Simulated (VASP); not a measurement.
VASP runs on LiTaO$_{3}$ (space group R3c) share one base input (PBEsol GGA, plane waves, VASP's PBE PAW potentials (set 64)) and change the settings named in each case.

**INCAR**
```
EDIFF = 1E-6   # SCF stop (eV)
LREAL = F   # projection in real space or not
LCHARG = F
LMAXMIX = 6
PREC = Accurate
ISIF = 2   # forces and stress, cell fixed
GGA = PS
SIGMA = 0.01   # width (eV)
LWAVE = F
ALGO = Normal   # blocked Davidson
SYSTEM = LiTaO3
LASPH = T
NELM = 100   # most electronic steps
ISMEAR = 0   # Gaussian
ENCUT = 400
```

**KPOINTS**
```
Automatic
0
gamma
  4 4 4
```

### POSCAR
```
LiTaO3
1.0
  2.5061430000   1.4469220000   4.4962840000
 -2.5061430000   1.4469220000   4.4962840000
  0.0000000000  -2.8938440000   4.4962840000
Li Ta O
2 2 6
direct
  0.7167800000   0.7167800000   0.7167800000
  0.2167800000   0.2167800000   0.2167800000
  0.0005430000   0.0005430000   0.0005430000
  0.5005430000   0.5005430000   0.5005430000
  0.7755300000   0.3856900000   0.1332700000
  0.1332700000   0.7755300000   0.3856900000
  0.3856900000   0.1332700000   0.7755300000
  0.6332700000   0.8856900000   0.2755300000
  0.8856900000   0.2755300000   0.6332700000
  0.2755300000   0.6332700000   0.8856900000
```

POTCAR, in this order: Li_sv Ta_pv O (PBE.64 set). Program: vasp_std.

```tsv
change	E(σ→0) (eV/atom)	pressure (GPa)	−TS (eV)
base run	-8.7549	12.43	0.0000
ISMEAR = 1, SIGMA = 0.3	-8.7542	12.40	0.0574
KPOINTS 7×7×7 Γ-centred mesh	-8.7549	12.43	0.0000
ENCUT = 700	-8.7405	18.88	0.0000
NBANDS = 40	-8.7549	12.43	0.0000
ISYM = 0	-8.7549	12.44	0.0000
LDAU = .TRUE., LDAUJ = 0 0 0, LDAUL = -1 2 -1, LDAUTYPE = 2, LDAUU = 0 4.0 0	-8.0882	18.70	0.0000
KPOINTS 4×4×4 Γ-centred mesh shifted by (0, 0, 0.5)	-8.7550	…	0.0000
```

Task: Fill in the missing entries.

Result: 
- KPOINTS 4×4×4 Γ-centred mesh shifted by (0, 0, 0.5), pressure (GPa): 12.45

Energies of different potentials or functionals have different zeros.  Unless said otherwise, spin-orbit coupling is left out, though it shifts the bands of the heavy elements here. The base run's pressure lies -6.45 GPa from that at 700 eV (Pulay error).

Left out are runs that ran out of time, are held back, or changed the cell or the kind of run, fixed moments of cells without a moment, rows past the twelfth, gaps on odd meshes, pressures of charged cells and columns that move by less than the noise.

The structure comes from a computed database's LiTaO3 entry; how it stands against other phases isn't given here. The cell was not relaxed at this level, its lattice was scaled by up to 2.5 %.
